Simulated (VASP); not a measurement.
These are PBE GGA, VASP's PBE PAW potentials (set 64) (plane waves; VASP 6.6.1) values and carry that method's errors.

The input files of a VASP run:

File KPOINTS:
```
Automatic mesh
0
G
 4 5 1
0 0 0
```

### POSCAR
```
CsCl(110) slab
1
    5.9525131404     0.0000000000     0.0000000000
    0.0000000000     4.2090623178     0.0000000000
    0.0000000000     0.0000000000    27.2292822922
Cs Cl
4 4
Direct
  0.2500000000   0.0000000000   0.3367496009
  0.7500000000   0.0000000000   0.4445874878
  0.2500000000   0.0000000000   0.5554125122
  0.7500000000   0.0000000000   0.6632503991
  0.7500000000   0.5000000000   0.3367916140
  0.2500000000   0.5000000000   0.4442523193
  0.7500000000   0.5000000000   0.5557476807
  0.2500000000   0.5000000000   0.6632083860
```

**INCAR**
```
ALGO = Normal
DIPOL = 0.5 0.5 0.5
EDIFF = 1E-6
ENCUT = 400
GGA = PE
IDIPOL = 3
ISMEAR = 0
LASPH = T
LCHARG = F
LDIPOL = T
LMAXMIX = 4
LORBIT = 11
LREAL = F
LVHAR = T
LWAVE = F
NELM = 100
NELMIN = 4
PREC = Normal
SIGMA = 0.05
SYSTEM = CsCl(110) slab
```

POTCAR, in this order: Cs_sv Cl (PBE.64 set). Program: vasp_std. Read from the step before: WAVECAR.

The run wrote:

### OUTCAR
```
 ion  position               nearest neighbor table
   1  0.250  0.000  0.337-
   2  0.750  0.000  0.445-
   3  0.250  0.000  0.555-
   4  0.750  0.000  0.663-
   5  0.750  0.500  0.337-
   6  0.250  0.500  0.444-
   7  0.750  0.500  0.556-
   8  0.250  0.500  0.663-
  LATTYP: Found a simple orthorhombic cell.
 ALAT       =     4.2090623178
 B/A-ratio  =     1.4142135922
 C/A-ratio  =     6.4692038835
 Subroutine PRICEL returns:
 Original cell was already a primitive cell.
 Subroutine GETGRP returns: Found  8 space group operations
The static configuration has the point symmetry C_2h.
 The point group associated with its full space group is D_2h.
The dynamic configuration has the point symmetry C_2h.
 Subroutine INISYM returns: Found  8 space group operations
 Subroutine IBZKPT returns following result:
 Found      9 irreducible k-points:

 Following reciprocal coordinates:
            Coordinates               Weight
  0.000000  0.000000  0.000000      1.000000
  0.250000  0.000000  0.000000      2.000000
  0.500000  0.000000  0.000000      1.000000
  0.000000  0.200000  0.000000      2.000000
  0.250000  0.200000  0.000000      4.000000
  0.500000  0.200000  0.000000      2.000000
  0.000000  0.400000  0.000000      2.000000
  0.250000  0.400000  0.000000      4.000000
  0.500000  0.400000  0.000000      2.000000
   k-points           NKPTS =      9   k-points in BZ     NKDIM =      9   number of bands    NBANDS=     38
   number of dos      NEDOS =    301   number of ions     NIONS =      8
   total plane-waves  NPLWV = 100800
   dimension x,y,z NGX =    30 NGY =   24 NGZ =  140
   dimension x,y,z NGXF=    60 NGYF=   48 NGZF=  280
   ions per type =               4   4
   PREC   = normal    normal or accurate (medium, high low for compatibility)
   ISTART =      1    job   : 0-new  1-cont  2-samecut
   ICHARG =      0    charge: 1-file 2-atom 10-const
   ISPIN  =      1    spin polarized calculation?
   LNONCOLLINEAR =      F non collinear calculations
   LSORBIT =      F    spin-orbit coupling
   INIWAV =      1    electr: 0-lowe 1-rand  2-diag
   ENCUT  =  400.0 eV  29.40 Ry    5.42 a.u.   9.71  6.86 44.40*2*pi/ulx,y,z
   NELM   =    100;   NELMIN=  4; NELMDL=  0     # of ELM steps
   EDIFF  = 0.1E-05   stopping-criterion for ELM
   LREAL  =      F    real-space projection
   NLSPLINE    = F    spline interpolate recip. space projectors
   LMAXMIX     =    4 max onsite mixed and CHGCAR
   VOSKOWN=      0    Vosko Wilk Nusair interpolation
   EDIFFG = 0.1E-04   stopping-criterion for IOM
   NSW    =      0    number of steps for IOM
   NBLOCK =      1;   KBLOCK =      1    inner block; outer block
   IBRION =     -1    ionic relax: 0-MD 1-quasi-New 2-CG
   NFREE  =      0    steps in history (QN), initial steepest desc. (CG)
   ISIF   =      2    stress and relaxation
   ISYM   =      2    0-nonsym 1-usesym 2-fastsym
   TEIN   =    0.0    initial temperature
   TEBEG  =    0.0;   TEEND  =   0.0 temperature during run
   SMASS  =  -3.00    Nose mass-parameter (am)
   PSTRESS=    0.0 pullay stress
   NELECT =      64.0000    total number of electrons
   EFERMI =   0.00;   METHOD = LEGACY
   ISMEAR =     0;   SIGMA  =   0.05  broadening in eV -4-tet -1-fermi 0-gaus
   IALGO  =     38    algorithm
   LDIAG  =      T    sub-space diagonalisation (order eigenvalues)
   IMIX   =      4    mixing-type and parameters
     AMIX     =   0.40;   BMIX     =  1.00
     AMIX_MAG =   1.60;   BMIX_MAG =  1.00
     AMIN     =   0.10
   GGA     = PE    functional components
...
```

File OSZICAR:
```
       N       E                     dE             d eps       ncg     rms          rms(c)
DAV:   1    -0.257241380096E+02   -0.25724E+02   -0.22802E-05   786   0.251E-02    0.110E-02
DAV:   2    -0.257241379054E+02    0.10420E-06   -0.46876E-06   696   0.966E-03    0.453E-03
DAV:   3    -0.257241375190E+02    0.38633E-06   -0.81932E-07   504   0.519E-03    0.164E-03
DAV:   4    -0.257241374474E+02    0.71638E-07   -0.66442E-07   498   0.380E-03
   1 F= -.25724137E+02 E0= -.25724137E+02  d E =-.318766E-18
```

**OUTCAR**
```
------------------------ aborting loop because EDIFF is reached ----------------------------------------
  FORCE on cell =-STRESS in cart. coord.  units (eV):
  Direction    XX          YY          ZZ          XY          YZ          ZX
  --------------------------------------------------------------------------------------
  Total       -2.5701233      0.3963252     -0.3652202      0.0000000      0.0000000     -0.0000000
  in kB       -6.0359082      0.9307656     -0.8577158      0.0000000      0.0000000     -0.0000000
  external PRESSURE =      -1.9876195 kB  Pullay stress =       0.0000000 kB
  volume of cell :      682.22
      direct lattice vectors                 reciprocal lattice vectors
     5.952513140  0.000000000  0.000000000     0.167996269  0.000000000  0.000000000
     0.000000000  4.209062318  0.000000000     0.000000000  0.237582607  0.000000000
     0.000000000  0.000000000 27.229282292     0.000000000  0.000000000  0.036725169
 POSITION                                       TOTAL-FORCE (eV/Angst)
 -----------------------------------------------------------------------------------
      1.48813      0.00000      9.16945         0.000000      0.000000      0.013355
      4.46438      0.00000     12.10580         0.000000     -0.000000     -0.004497
      1.48813      0.00000     15.12348        -0.000000      0.000000      0.004497
      4.46438      0.00000     18.05983         0.000000     -0.000000     -0.013355
      4.46438      2.10453      9.17059         0.000000     -0.000000      0.025200
      1.48813      2.10453     12.09667         0.000000      0.000000     -0.015289
      4.46438      2.10453     15.13261         0.000000     -0.000000      0.015289
      1.48813      2.10453     18.05869         0.000000     -0.000000     -0.025200
 -----------------------------------------------------------------------------------
    total drift:                                0.000000     -0.000000      0.000000
  FREE ENERGIE OF THE ION-ELECTRON SYSTEM (eV)
  ---------------------------------------------------
  free  energy   TOTEN  =       -25.7241374474 eV

  energy  without entropy=      -25.7241374474  energy(sigma->0) =      -25.72413745

 total charge

# of ion       s       p       d       tot
------------------------------------------
    1        1.841   4.708   0.023   6.571
    2        1.842   4.710   0.026   6.579
    3        1.842   4.710   0.026   6.579
    4        1.841   4.708   0.023   6.571
    5        1.590   3.532   0.000   5.122
    6        1.590   3.540   0.000   5.131
    7        1.590   3.540   0.000   5.131
    8        1.590   3.532   0.000   5.122
--------------------------------------------------
tot         13.727  32.981   0.097  46.805
```
(Selected blocks of OUTCAR.)

File OUTCAR:
```
 val. band max:       -3.1620124860   @ k =   0.0000   0.0000   0.0000

 cond. band min:       1.1149712391   @ k =   0.0000   0.0000   0.0000


 Fermi energy:        -2.8591451165

 k-point     1 :       0.0000    0.0000    0.0000
  band No.  band energies     occupation
      1     -23.2019      2.00000
      2     -23.2014      2.00000
      3     -22.8760      2.00000
      4     -22.8217      2.00000
      5     -15.6073      2.00000
      6     -15.5745      2.00000
      7     -15.2258      2.00000
      8     -15.2230      2.00000
      9     -10.1943      2.00000
     10     -10.1310      2.00000
     11     -10.1153      2.00000
     12     -10.0605      2.00000
     13      -9.7937      2.00000
     14      -9.7394      2.00000
     15      -9.7155      2.00000
     16      -9.7132      2.00000
     17      -9.5612      2.00000
     18      -9.5030      2.00000
     19      -9.3771      2.00000
     20      -9.2932      2.00000
     21      -4.0320      2.00000
     22      -3.9395      2.00000
     23      -3.8465      2.00000
     24      -3.7010      2.00000
     25      -3.5782      2.00000
     26      -3.5656      2.00000
     27      -3.5586      2.00000
     28      -3.4553      2.00000
     29      -3.4518      2.00000
     30      -3.4133      2.00000
     31      -3.1622      2.00000
     32      -3.1620      2.00000
     33       1.1150      0.00000
     34       1.2850      0.00000
     35       2.0112      0.00000
     36       2.1558      0.00000
     37       2.1894      0.00000
     38       2.2522      0.00000

 k-point     2 :       0.2500    0.0000    0.0000
  band No.  band energies     occupation
      1     -23.1995      2.00000
      2     -23.1992      2.00000
      3     -22.8685      2.00000
      4     -22.8299      2.00000
      5     -15.6177      2.00000
      6     -15.5952      2.00000
      7     -15.2437      2.00000
      8     -15.2417      2.00000
      9     -10.1576      2.00000
     10     -10.1407      2.00000
...
```

Unless said otherwise, spin-orbit coupling is left out, though it shifts the bands of the heavy elements here.

The cell is a thin slab with vacuum, built from CsCl (CsCl type): (110) face.
